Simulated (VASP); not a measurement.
OSZICAR of a VASP run on SnO (relaxed from the zinc blende structure, space group F-43m):

### OSZICAR
```
       N       E                     dE             d eps       ncg     rms          rms(c)
DAV:   1     0.150335859045E+03    0.15034E+03   -0.10839E+04  1016   0.226E+03
DAV:   2     0.847982908506E+00   -0.14949E+03   -0.14452E+03  1094   0.451E+02
DAV:   3    -0.109264283817E+02   -0.11774E+02   -0.11696E+02  1142   0.117E+02
DAV:   4    -0.111516894103E+02   -0.22526E+00   -0.22523E+00  1066   0.175E+01
DAV:   5    -0.111587111055E+02   -0.70217E-02   -0.70217E-02  1272   0.289E+00    0.856E+00
DAV:   6    -0.963676982767E+01    0.15219E+01   -0.85568E+00  1446   0.442E+01    0.390E+00
DAV:   7    -0.958954311605E+01    0.47227E-01   -0.59639E-01  1008   0.839E+00    0.164E+00
DAV:   8    -0.957898694421E+01    0.10556E-01   -0.93113E-02  1034   0.280E+00    0.441E-01
DAV:   9    -0.957577196971E+01    0.32150E-02   -0.11001E-02  1478   0.178E+00    0.793E-02
DAV:  10    -0.957588031321E+01   -0.10834E-03   -0.11715E-03  1028   0.339E-01    0.567E-02
DAV:  11    -0.957582499390E+01    0.55319E-04   -0.24378E-04  1532   0.222E-01    0.132E-02
DAV:  12    -0.957582718324E+01   -0.21893E-05   -0.21919E-05  1028   0.454E-02    0.875E-03
DAV:  13    -0.957582655872E+01    0.62452E-06   -0.56382E-07   574   0.132E-02
   1 F= -.95758266E+01 E0= -.95758265E+01  d E =-.957583E+01
       N       E                     dE             d eps       ncg     rms          rms(c)
DAV:   1    -0.697846993566E+02   -0.60209E+02   -0.22139E+03  1376   0.141E+03    0.596E+01
DAV:   2    -0.102650968435E+02    0.59520E+02   -0.25352E+02  1162   0.158E+02    0.125E+01
DAV:   3    -0.111350393716E+02   -0.86994E+00   -0.72970E+01  1050   0.708E+01    0.663E+00
DAV:   4    -0.107709837862E+02    0.36406E+00   -0.17758E+00  1214   0.104E+01    0.408E+00
DAV:   5    -0.104837840436E+02    0.28720E+00   -0.67001E-01  1160   0.833E+00    0.118E+00
DAV:   6    -0.104558529150E+02    0.27931E-01   -0.17687E-01  1248   0.349E+00    0.304E-01
DAV:   7    -0.104565529488E+02   -0.70003E-03   -0.12963E-02  1142   0.160E+00    0.128E-01
DAV:   8    -0.104568868044E+02   -0.33386E-03   -0.13962E-03   998   0.434E-01    0.558E-02
DAV:   9    -0.104567520979E+02    0.13471E-03   -0.51501E-04  1244   0.353E-01    0.214E-02
DAV:  10    -0.104567531244E+02   -0.10265E-05   -0.11625E-04  1118   0.171E-01    0.211E-02
DAV:  11    -0.104567414149E+02    0.11709E-04   -0.26862E-05  1178   0.956E-02    0.314E-03
DAV:  12    -0.104567417338E+02   -0.31883E-06   -0.81075E-07   736   0.909E-03
   2 F= -.10456742E+02 E0= -.10456742E+02  d E =-.880915E+00
       N       E                     dE             d eps       ncg     rms          rms(c)
DAV:   1    -0.245088392901E+02   -0.14052E+02   -0.22830E+02  1190   0.200E+02    0.246E+01
DAV:   2    -0.133363429510E+02    0.11172E+02   -0.61053E+01  1190   0.101E+02    0.865E+00
DAV:   3    -0.114780111877E+02    0.18583E+01   -0.72194E+00  1476   0.456E+01    0.409E+00
DAV:   4    -0.110774193298E+02    0.40059E+00   -0.10855E+00  1150   0.232E+01    0.120E+00
DAV:   5    -0.110486830504E+02    0.28736E-01   -0.19130E-01  1242   0.368E+00    0.614E-01
DAV:   6    -0.110431345813E+02    0.55485E-02   -0.22840E-02  1228   0.122E+00    0.162E-01
DAV:   7    -0.110432647789E+02   -0.13020E-03   -0.11661E-03  1034   0.401E-01    0.867E-02
DAV:   8    -0.110432018555E+02    0.62923E-04   -0.63235E-04  1222   0.215E-01    0.432E-02
DAV:   9    -0.110432062499E+02   -0.43944E-05   -0.95609E-05  1458   0.105E-01    0.132E-02
DAV:  10    -0.110432007894E+02    0.54605E-05   -0.16296E-05  1440   0.526E-02    0.418E-03
DAV:  11    -0.110432007193E+02    0.70037E-07   -0.98788E-07   586   0.121E-02
   3 F= -.11043201E+02 E0= -.11042442E+02  d E =-.146737E+01
```

Task: Which electronic solver shows in the log?

Result: It is blocked Davidson (ALGO = Normal, or the opening steps of other solvers). The INCAR had ALGO = Normal.

Task: Can the final energy be trusted as converged?

Result: The calculation finished and met its thresholds. It stopped with EDIFF = 1E-6, NELM = 100, NSW = 60 and EDIFFG = -0.01 after 3 ionic steps (PBEsol GGA, plane waves, VASP's PBE PAW potentials (set 64)). But the final energy shouldn't be trusted as it stands: the cell grew from 26.5 to 37.8 Å^3 while the plane-wave basis stayed that of the starting cell, so the effective cutoff fell below the 520 eV set. A fresh run at the final cell is needed for the energy and stress.

The structure was generated: SnO was put into the zinc blende type (F-43m), which need not be its known phase. This run relaxes it. Symmetry was kept, so distortions that lower it aren't found.
